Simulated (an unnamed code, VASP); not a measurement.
Given: the input of a run of the unnamed code on NaSb2Au.

File input.yaml:

```yaml
crystal:
  lattice:
    - [4.3573, 0.0, 0.0]
    - [-2.17865, 3.77354, 0.0]
    - [0.0, 0.0, 6.81847]
  atoms:
    - { symbol: Na, position: [0.0, 0.0, 0.5] }
    - { symbol: Sb, position: [0.66667, 0.33333, 0.81632] }
    - { symbol: Sb, position: [0.33333, 0.66667, 0.18368] }
    - { symbol: Au, position: [0.0, 0.0, 0.0] }
hamiltonian:
  xc: { exchange: pbe, correlation: pbe, exx: { coeff: 0.3, omega: 0.2 } }
  pseudopotentials: { kind: paw }
kpoints:
  mp_grid: { grid: [4, 4, 2] }
scf:
  occupations: { method: fermi_dirac, width: 0.05 }
output:
  forces: true
  stress: true
  eigenvalues: true
```

Potentials or basis: unnamed-code PAW.

The run is started by

```sh
$ dft run input.yaml --threads 2 --pin off --max-ram 5632MiB --backend cpu --events-out ev --progress --plain --runs-dir out
```

Question: Translate it to VASP 6.6.1. Potentials there: VASP PAW PBE potentials, release 64 (Na_pv, Sb, Au).

Answer: As run (the cutoff follows the program's own potentials):

POSCAR

```
NaSb2Au
1.0
    4.3573000000      0.0000000000      0.0000000000
   -2.1786500000      3.7735400000      0.0000000000
    0.0000000000      0.0000000000      6.8184700000
Na Sb Au
1 2 1
Direct
    0.0000000000      0.0000000000      0.5000000000
    0.6666700000      0.3333300000      0.8163200000
    0.3333300000      0.6666700000      0.1836800000
    0.0000000000      0.0000000000      0.0000000000
```

Contents of INCAR.step1:

```
PREC     = Accurate       # precision mode
ENCUT    = 520            # plane-wave cutoff, eV
EDIFF    = 1E-5           # SCF threshold, eV
ISMEAR   = -1             # smearing method
SIGMA    = 0.05           # smearing width, eV
LREAL    = False          # projectors in reciprocal space
LASPH    = True           # aspherical terms in the spheres
NELM     = 80             # most SCF steps
ALGO     = Normal         # electronic algorithm
ISIF     = 2              # what is computed and relaxed
LWAVE    = True           # write WAVECAR
LCHARG   = False          # write CHGCAR
NBANDS   = 22             # bands
GGA      = PE             # functional
```

File INCAR.step2:

```
PREC     = Accurate       # precision mode
ENCUT    = 520            # plane-wave cutoff, eV
EDIFF    = 1E-6           # SCF threshold, eV
ISMEAR   = -1             # smearing method
SIGMA    = 0.05           # smearing width, eV
LREAL    = False          # projectors in reciprocal space
LASPH    = True           # aspherical terms in the spheres
NELM     = 80             # most SCF steps
ALGO     = Normal         # electronic algorithm
ISIF     = 2              # what is computed and relaxed
LWAVE    = False          # write WAVECAR
LCHARG   = False          # write CHGCAR
GGA      = PE             # functional
LHFCALC  = True           # exact exchange
HFSCREEN = 0.2            # screening, 1/A
AEXX     = 0.3            # exact-exchange fraction
PRECFOCK = Fast         
NBANDS   = 22             # bands
ISTART   = 1
```

KPOINTS

```
regular mesh
0
Gamma
  4 4 2
```

Potentials or basis: VASP PAW PBE potentials, release 64 (Na_pv, Sb, Au).

The run is started by

```sh
$ cat potpaw_PBE.64/Na_pv/POTCAR potpaw_PBE.64/Sb/POTCAR potpaw_PBE.64/Au/POTCAR > POTCAR
$ cp INCAR.step1 INCAR
$ mpirun -np 1 vasp_std > vasp.out
$ cp INCAR.step2 INCAR
$ mpirun -np 1 vasp_std > vasp.out
```

Both were run:

|  | VASP | unnamed code | unnamed code less VASP |
| --- | --- | --- | --- |
| gap on the k mesh at the Fermi level (eV) | none | none | - |
| pressure (GPa) | -2.6 | -1.9 | +0.71 |
| largest component of the traceless stress (GPa) | 1.74 | 1.61 | -0.138 |
| rms of the force components (eV/Å) | 0.142 | 0.094 | -0.0480 |

Atom by atom the forces differ by 0.048 eV/Å (rms over components). A gap of «none» marks a metal or a gap that the smearing closes. The two sets of potentials don't hold the same shells in valence.

Caveats: the k mesh is coarse (spacing up to 0.46 Å⁻¹), so the values aren't converged, least of all with exact exchange; the PAW data sets were made with another functional, which shifts forces and pressure a little (VASP); the PAW data sets come from PBE, with cores solved anew for the run's functional, which leaves a small shift of forces and pressure (unnamed code); the thresholds are loose for stress (unnamed code). Spin-orbit coupling is left out, which matters for the levels of Au, Sb.

How long it took:

- unnamed code: 18 s of wall time on 1 NVIDIA H100 GPU, with 2 threads of an AMD EPYC 7R13 (Zen 3).

Each time is that of a single run on a shared host, so it is rough. A run may also have computed things that aren't shown. The unnamed code was a development build.
